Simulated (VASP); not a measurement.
Set up this calculation in VASP 6.6.1, as the native input.

| Quantity | Value |
| --- | --- |
| Task | single point |
| Functional | PBE |
| Potentials or basis | VASP PAW PBE potentials, release 64 (Ru_pv, F) |
| Cutoff | 520 eV |
| k mesh | 7 × 7 × 7 |
| Occupations | gaussian, width 0.05 eV |
| Spin | collinear spin, ferromagnetic start |
| Starting moments | [1.0, 0.0, 0.0] μB |
| Hubbard terms | Ru d U = 3 eV |
| Further INCAR settings | ALGO = Fast; EDIFF = 1e-06 |

The structure of RuF2 lies in POSCAR:

```
RuF2
1.0
    0.0000000000      2.4087449400      2.4087449400
    2.4087449400      0.0000000000      2.4087449400
    2.4087449400      2.4087449400      0.0000000000
Ru F
1 2
Direct
    0.0000000000      0.0000000000      0.0000000000
    0.2500000000      0.2500000000      0.2500000000
    0.7500000000      0.7500000000      0.7500000000
```

The cell comes from a database or a generator and needn't be the stable form of this composition.

One way to write it, as run:

INCAR

```
SYSTEM = RuF2
PREC = Accurate ; ENCUT = 520
EDIFF = 1E-6 ; ISMEAR = 0
SIGMA = 0.05 ; LREAL = .False.
LASPH = .True. ; NELM = 100
ALGO = Fast ; ISIF = 2
LWAVE = .False. ; LCHARG = .True.
ISPIN = 2 ; MAGMOM = 1 0 0
LORBIT = 11 ; LMAXMIX = 4
LDAU = .True. ; LDAUTYPE = 2
LDAUL = 2 -1 ; LDAUU = 3 0
LDAUJ = 0 0 ; LDAUPRINT = 1
GGA = PE ; LELF = .True.
LVHAR = .True.
```

KPOINTS

```
regular mesh
0
Gamma
  7 7 7
  0 0 0
```

Potentials or basis: VASP PAW PBE potentials, release 64 (Ru_pv, F).

The run is started by

```bash
$ cat potpaw_PBE.64/Ru_pv/POTCAR potpaw_PBE.64/F/POTCAR > POTCAR
$ mpirun -np 1 vasp_std > vasp.out
```

It gave:

| Quantity | Value |
| --- | --- |
| Pressure | 71.1 GPa |
| Band gap on the k mesh | none (metal or under the smearing width) |
| Net moment | 2.00 μB per cell |
| Site moments | Ru +1.85; F +0.04 μB |
| Valence electrons inside the program's atomic spheres | Ru 12.53; F 6.15 |

Caveat: the pressure on the cell as given is tens of GPa.

Run time: 31 s on 1 thread of Intel(R) Xeon(R) Platinum 8375C CPU @ 2.90GHz (Ice Lake), with other jobs on the host, peak memory 0.18 GiB.
